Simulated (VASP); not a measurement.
Here is the system:

```xyz
2
Lattice="2.8127 0.0000 0.0000 0.0000 2.8127 0.0000 0.0000 0.0000 2.8127" Properties=species:S:1:pos:R:3 pbc="T T T"
Cr     0.0000     0.0000     0.0000
Cr     1.4064     1.4064     1.4064
```

Method: PBEsol GGA, VASP's PBE PAW potentials (set 64) (plane waves; VASP). Numerical set-up: 500 eV cut-off, 13×13×13 Γ-centred mesh, first-order Methfessel-Paxton smearing of 0.10 eV, potentials Cr_pv.

Question: The ions, cell shape and volume at an external pressure of 5.0 GPa are relaxed. Give the cell that the relaxation ends in.

Answer: 
```xyz
2
Lattice="2.7974 0.0000 0.0000 0.0000 2.7974 0.0000 0.0000 0.0000 2.7974" Properties=species:S:1:pos:R:3 pbc="T T T"
Cr     0.0000     0.0000     0.0000
Cr     1.3987     1.3987     1.3987
```
Space group Im-3m (229), at a tolerance of 0.03 Å.

Question: How do energy and volume change from the first to the last step?

Answer: The energy (σ→0) changes by +2.7 meV/atom and the volume by -1.6 %, in 3 ionic steps.

```json
[
 {"step": "1", "E(σ→0) (eV)": "-20.4846", "max force (eV/Å)": "0.000", "pressure (GPa)": "-0.09", "volume (Å³)": "22.25"},
 {"step": "2", "E(σ→0) (eV)": "-20.4292", "max force (eV/Å)": "0.000", "pressure (GPa)": "16.27", "volume (Å³)": "21.13"},
 {"step": "3", "E(σ→0) (eV)": "-20.4791", "max force (eV/Å)": "0.000", "pressure (GPa)": "4.76", "volume (Å³)": "21.89"}
]
```

The system is non-magnetic bcc Cr, in the two-atom cubic cell. This run relaxes it under an external pressure of 5 GPa. Symmetry was kept, so distortions that lower it aren't found. The run is not spin-polarised, so no magnetic state was tried.
